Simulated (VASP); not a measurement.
OSZICAR of a VASP run on ZrPbO$_{3}$ (space group Amm2):

### OSZICAR
```
...
RMM:   7    -0.370912560748E+00    0.90667E-05   -0.76936E-05  6965   0.287E-02    0.294E-03
RMM:   8    -0.370910114763E+00    0.24460E-05   -0.28676E-05  6872   0.166E-02    0.189E-03
RMM:   9    -0.370911195519E+00   -0.10808E-05   -0.11892E-05  7062   0.986E-03    0.733E-04
RMM:  10    -0.370914913805E+00   -0.37183E-05   -0.18408E-05  7099   0.595E-03    0.361E-04
RMM:  11    -0.370914977304E+00   -0.63498E-07   -0.61385E-06  7172   0.366E-03    0.285E-04
RMM:  12    -0.370915332841E+00   -0.35554E-06   -0.70139E-06  7190   0.238E-03    0.323E-04
RMM:  13    -0.370915340746E+00   -0.79051E-08   -0.24749E-06  6819   0.166E-03    0.587E-04
RMM:  14    -0.370915246389E+00    0.94357E-07   -0.16236E-06  6766   0.122E-03    0.441E-04
RMM:  15    -0.370915386029E+00   -0.13964E-06   -0.87088E-07  6969   0.907E-04    0.354E-04
RMM:  16    -0.370915685538E+00   -0.29951E-06   -0.55812E-07  6935   0.697E-04    0.271E-04
RMM:  17    -0.370916160816E+00   -0.47528E-06   -0.50734E-07  6461   0.620E-04    0.180E-04
RMM:  18    -0.370916306846E+00   -0.14603E-06   -0.23808E-07  6922   0.442E-04    0.136E-04
RMM:  19    -0.370916649780E+00   -0.34293E-06    0.11751E-07  6620   0.393E-04    0.770E-05
RMM:  20    -0.370916767795E+00   -0.11801E-06   -0.67451E-07  6849   0.341E-04    0.157E-05
RMM:  21    -0.370916740632E+00    0.27163E-07   -0.42016E-08  6947   0.293E-04    0.158E-05
RMM:  22    -0.370916753540E+00   -0.12908E-07   -0.22601E-07  7083   0.262E-04    0.225E-05
RMM:  23    -0.370916760748E+00   -0.72086E-08   -0.13936E-07  6803   0.248E-04    0.629E-06
RMM:  24    -0.370916756944E+00    0.38049E-08   -0.20427E-07  6938   0.236E-04    0.298E-06
RMM:  25    -0.370916745482E+00    0.11462E-07    0.27605E-07  6867   0.226E-04    0.339E-06
RMM:  26    -0.370916748686E+00   -0.32043E-08   -0.10217E-07  6744   0.220E-04    0.290E-06
RMM:  27    -0.370916751033E+00   -0.23469E-08    0.52270E-08  6702   0.217E-04    0.230E-06
 Linear response progress:
  Degree of freedom:  10/ 12
       N       E                     dE             d eps       ncg     rms          rms(c)
RMM:   1    -0.390180113914E+00   -0.39018E+00    0.18773E-01  5731   0.305E+00
RMM:   2    -0.371065317945E+00    0.19115E-01   -0.37180E-02  4992   0.793E-01    0.232E-01
RMM:   3    -0.372963536871E+00   -0.18982E-02   -0.71007E-03  5072   0.396E-01    0.128E-01
RMM:   4    -0.374984609606E+00   -0.20211E-02   -0.28786E-03  5347   0.236E-01    0.409E-02
RMM:   5    -0.375423349035E+00   -0.43874E-03   -0.90477E-04  5846   0.117E-01    0.125E-02
RMM:   6    -0.375529701652E+00   -0.10635E-03   -0.29619E-04  6023   0.551E-02    0.599E-03
RMM:   7    -0.375472425158E+00    0.57276E-04   -0.90251E-05  5838   0.298E-02    0.218E-03
RMM:   8    -0.375504089218E+00   -0.31664E-04   -0.39573E-05  6110   0.169E-02    0.143E-03
RMM:   9    -0.375514354280E+00   -0.10265E-04   -0.32155E-05  6160   0.945E-03    0.523E-04
RMM:  10    -0.375513610470E+00    0.74381E-06   -0.23900E-05  6273   0.541E-03    0.199E-04
RMM:  11    -0.375512005149E+00    0.16053E-05   -0.20338E-05  6255   0.331E-03    0.380E-04
RMM:  12    -0.375512006212E+00   -0.10634E-08   -0.90614E-06  6411   0.216E-03    0.541E-04
RMM:  13    -0.375512094791E+00   -0.88579E-07   -0.61501E-06  6253   0.145E-03    0.626E-04
RMM:  14    -0.375512175686E+00   -0.80895E-07   -0.47526E-06  6448   0.103E-03    0.692E-04
RMM:  15    -0.375512859553E+00   -0.68387E-06   -0.32424E-06  5696   0.802E-04    0.718E-04
RMM:  16    -0.375513887425E+00   -0.10279E-05   -0.50988E-07  5564   0.683E-04    0.622E-04
 Linear response progress:
  Degree of freedom:  11/ 12
       N       E                     dE             d eps       ncg     rms          rms(c)
RMM:   1    -0.374693993942E+00   -0.37469E+00    0.22929E-01  5688   0.286E+00
RMM:   2    -0.365280514302E+00    0.94135E-02   -0.18567E-02  4607   0.717E-01    0.111E-01
RMM:   3    -0.366452620654E+00   -0.11721E-02   -0.39226E-03  4789   0.336E-01    0.595E-02
RMM:   4    -0.367855228401E+00   -0.14026E-02   -0.10161E-03  4811   0.170E-01    0.170E-02
RMM:   5    -0.367905921239E+00   -0.50693E-04   -0.25590E-04  5696   0.744E-02    0.881E-03
RMM:   6    -0.367890130410E+00    0.15791E-04   -0.72057E-05  5664   0.335E-02    0.212E-03
RMM:   7    -0.367915544569E+00   -0.25414E-04   -0.21954E-05  6302   0.165E-02    0.115E-03
RMM:   8    -0.367922103349E+00   -0.65588E-05   -0.75917E-06  6347   0.801E-03    0.491E-04
RMM:   9    -0.367918269685E+00    0.38337E-05   -0.22821E-06  6434   0.437E-03    0.400E-04
RMM:  10    -0.367919338975E+00   -0.10693E-05    0.56802E-07  6716   0.261E-03    0.931E-05
RMM:  11    -0.367919963071E+00   -0.62410E-06    0.34791E-06  6722   0.165E-03    0.542E-05
RMM:  12    -0.367920527055E+00   -0.56398E-06    0.36926E-06  6847   0.108E-03    0.330E-05
RMM:  13    -0.367920620529E+00   -0.93474E-07    0.14320E-06  6873   0.780E-04    0.220E-05
RMM:  14    -0.367920776187E+00   -0.15566E-06    0.13182E-06  6847   0.599E-04    0.163E-05
RMM:  15    -0.367920953126E+00   -0.17694E-06    0.54975E-07  6775   0.483E-04    0.700E-06
RMM:  16    -0.367920906919E+00    0.46207E-07    0.81064E-07  6971   0.410E-04    0.725E-06
RMM:  17    -0.367920937201E+00   -0.30282E-07    0.50660E-08  6877   0.359E-04    0.414E-06
RMM:  18    -0.367920951467E+00   -0.14266E-07    0.36599E-07  6751   0.327E-04    0.551E-06
RMM:  19    -0.367920962678E+00   -0.11211E-07   -0.22552E-07  6501   0.302E-04    0.570E-06
RMM:  20    -0.367920895670E+00    0.67008E-07   -0.42221E-08  6319   0.291E-04    0.143E-05
RMM:  21    -0.367920921737E+00   -0.26066E-07    0.10442E-07  6275   0.280E-04    0.120E-05
RMM:  22    -0.367920938353E+00   -0.16617E-07    0.25752E-09  6292   0.272E-04    0.112E-05
RMM:  23    -0.367920963825E+00   -0.25472E-07    0.71171E-08  6324   0.267E-04    0.886E-06
RMM:  24    -0.367921037371E+00   -0.73546E-07   -0.16068E-07  6238   0.266E-04    0.239E-06
RMM:  25    -0.367921058326E+00   -0.20955E-07   -0.45759E-08  6199   0.263E-04    0.195E-06
RMM:  26    -0.367921054307E+00    0.40183E-08   -0.30302E-07  5630   0.259E-04    0.185E-06
RMM:  27    -0.367921051470E+00    0.28376E-08    0.32749E-07  5492   0.258E-04    0.136E-06
RMM:  28    -0.367921055138E+00   -0.36678E-08   -0.31446E-07  5395   0.258E-04    0.180E-06
RMM:  29    -0.367921053430E+00    0.17075E-08    0.25653E-07  5325   0.256E-04    0.123E-06
RMM:  30    -0.367921061215E+00   -0.77844E-08   -0.25700E-07  5475   0.257E-04    0.171E-06
RMM:  31    -0.367921062494E+00   -0.12791E-08    0.65598E-07  5374   0.256E-04    0.141E-06
RMM:  32    -0.367921065600E+00   -0.31062E-08   -0.28472E-07  5474   0.256E-04    0.179E-06
RMM:  33    -0.367921064307E+00    0.12929E-08    0.17861E-07  5396   0.257E-04    0.132E-06
RMM:  34    -0.367921065027E+00   -0.71964E-09    0.26901E-07  5357   0.256E-04    0.164E-06
RMM:  35    -0.367921064243E+00    0.78409E-09    0.75846E-08  5389   0.256E-04    0.130E-06
 Linear response progress:
  Degree of freedom:  12/ 12
       N       E                     dE             d eps       ncg     rms          rms(c)
RMM:   1    -0.377490847419E+00   -0.37749E+00    0.23805E-01  3958   0.306E+00
RMM:   2    -0.364551415732E+00    0.12939E-01   -0.27151E-02  3104   0.924E-01    0.176E-01
RMM:   3    -0.365839271952E+00   -0.12879E-02   -0.68349E-03  3380   0.449E-01    0.999E-02
RMM:   4    -0.367377726408E+00   -0.15385E-02   -0.19526E-03  3334   0.227E-01    0.257E-02
RMM:   5    -0.367406365932E+00   -0.28640E-04   -0.46545E-04  3868   0.989E-02    0.147E-02
RMM:   6    -0.367392077271E+00    0.14289E-04   -0.11346E-04  3900   0.491E-02    0.363E-03
RMM:   7    -0.367424138550E+00   -0.32061E-04   -0.37688E-05  4341   0.234E-02    0.268E-03
RMM:   8    -0.367431997389E+00   -0.78588E-05   -0.13289E-05  4380   0.115E-02    0.145E-03
RMM:   9    -0.367441364668E+00   -0.93673E-05   -0.38820E-06  4375   0.651E-03    0.697E-04
RMM:  10    -0.367436225599E+00    0.51391E-05   -0.13426E-06  4427   0.395E-03    0.513E-04
RMM:  11    -0.367437838179E+00   -0.16126E-05    0.69589E-07  4504   0.241E-03    0.191E-04
RMM:  12    -0.367438288122E+00   -0.44994E-06    0.20967E-06  4640   0.151E-03    0.184E-04
RMM:  13    -0.367438816687E+00   -0.52857E-06    0.84597E-07  4549   0.104E-03    0.502E-05
RMM:  14    -0.367439123430E+00   -0.30674E-06    0.12393E-06  4683   0.733E-04    0.340E-05
RMM:  15    -0.367439155973E+00   -0.32543E-07    0.99323E-07  4749   0.542E-04    0.247E-05
RMM:  16    -0.367439282468E+00   -0.12650E-06    0.75684E-08  4633   0.432E-04    0.174E-05
RMM:  17    -0.367439617882E+00   -0.33541E-06    0.87837E-07  4638   0.367E-04    0.239E-05
RMM:  18    -0.367439393571E+00    0.22431E-06    0.19894E-07  4615   0.318E-04    0.922E-06
RMM:  19    -0.367439423351E+00   -0.29780E-07    0.25660E-08  4756   0.282E-04    0.668E-06
RMM:  20    -0.367439446822E+00   -0.23471E-07   -0.22233E-07  4718   0.260E-04    0.571E-06
RMM:  21    -0.367439462630E+00   -0.15808E-07    0.16121E-07  4623   0.244E-04    0.473E-06
RMM:  22    -0.367439481135E+00   -0.18505E-07   -0.19810E-07  4557   0.235E-04    0.395E-06
RMM:  23    -0.367439511364E+00   -0.30229E-07    0.34664E-07  4507   0.230E-04    0.301E-06
RMM:  24    -0.367439518543E+00   -0.71793E-08   -0.20743E-07  4400   0.225E-04    0.137E-06
RMM:  25    -0.367439518734E+00   -0.19118E-09   -0.35911E-07  4190   0.221E-04    0.267E-06
RMM:  26    -0.367439518249E+00    0.48585E-09   -0.12944E-07  4096   0.219E-04    0.114E-06
RMM:  27    -0.367439519212E+00   -0.96351E-09   -0.13507E-07  4063   0.218E-04    0.204E-06
RMM:  28    -0.367439520690E+00   -0.14775E-08    0.45420E-08  4109   0.217E-04    0.104E-06
 Linear response finished
```

**Question.** Which electronic solver shows in the log?

**Answer.** The lines are marked RMM. They belong to the linear-response steps, so they don't mean that ALGO was Fast or VeryFast: the INCAR had ALGO = Normal.

**Question.** Did degrees of freedom 10 and 12 both end with an energy change below EDIFF = 1E-8?

**Answer.** No. Degree of freedom 12 did, with a last dE of -0.14775E-08, but 10 stopped at -0.10279E-05, well above EDIFF. The energies in these lines belong to the linear response and aren't the crystal's total energy. The level is PBEsol GGA, plane waves, VASP's PBE PAW potentials (set 64).

The structure comes from a computed database's ZrPbO3 entry (Amm2); how it stands against other phases isn't given here. It was relaxed first, which changed the volume by -5 %.
